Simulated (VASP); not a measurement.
OSZICAR of a VASP run on W$_{2}$C (space group P-3m1):

### OSZICAR
```
       N       E                     dE             d eps       ncg     rms          rms(c)
DAV:   1     0.295323552899E+03    0.29532E+03   -0.17143E+04  4512   0.155E+03
DAV:   2    -0.247781441551E+02   -0.32010E+03   -0.31113E+03  4816   0.470E+02
DAV:   3    -0.385048697457E+02   -0.13727E+02   -0.13157E+02  5592   0.914E+01
DAV:   4    -0.388433179404E+02   -0.33845E+00   -0.32487E+00  5432   0.129E+01
DAV:   5    -0.388516080552E+02   -0.82901E-02   -0.82752E-02  5508   0.174E+00    0.355E+01
DAV:   6    -0.352258565048E+02    0.36258E+01   -0.22611E+01  5648   0.299E+01    0.116E+01
DAV:   7    -0.350103069842E+02    0.21555E+00   -0.13190E+00  5256   0.847E+00    0.514E+00
DAV:   8    -0.349804106782E+02    0.29896E-01   -0.12553E-01  5100   0.278E+00    0.611E-01
DAV:   9    -0.349764863977E+02    0.39243E-02   -0.24798E-02  5452   0.125E+00    0.200E-01
DAV:  10    -0.349761178869E+02    0.36851E-03   -0.55421E-03  5788   0.599E-01    0.690E-02
DAV:  11    -0.349760509167E+02    0.66970E-04   -0.90596E-04  5156   0.179E-01    0.441E-02
DAV:  12    -0.349760408917E+02    0.10025E-04   -0.61651E-05  5084   0.533E-02    0.751E-03
DAV:  13    -0.349760408219E+02    0.69726E-07   -0.11130E-05  4444   0.191E-02    0.526E-03
DAV:  14    -0.349760405053E+02    0.31665E-06   -0.11388E-06  2796   0.797E-03
   1 F= -.34976041E+02 E0= -.34950788E+02  d E =-.505044E-01
```

Task: Which electronic solver shows in the log?

Result: It is blocked Davidson (ALGO = Normal, or the opening steps of other solvers). The INCAR had ALGO = Normal.

Task: Can the final energy be trusted as converged?

Result: The run converged. It stopped with EDIFF = 1E-6, NELM = 100 (PBE GGA, plane waves, VASP's PBE PAW potentials (set 64)).

The structure comes from a computed database's W2C entry; how it stands against other phases isn't given here. The cell was scaled from that entry and not relaxed: it is stretched, with a computed pressure of about -10 GPa, so the energy is not that of the equilibrium cell.
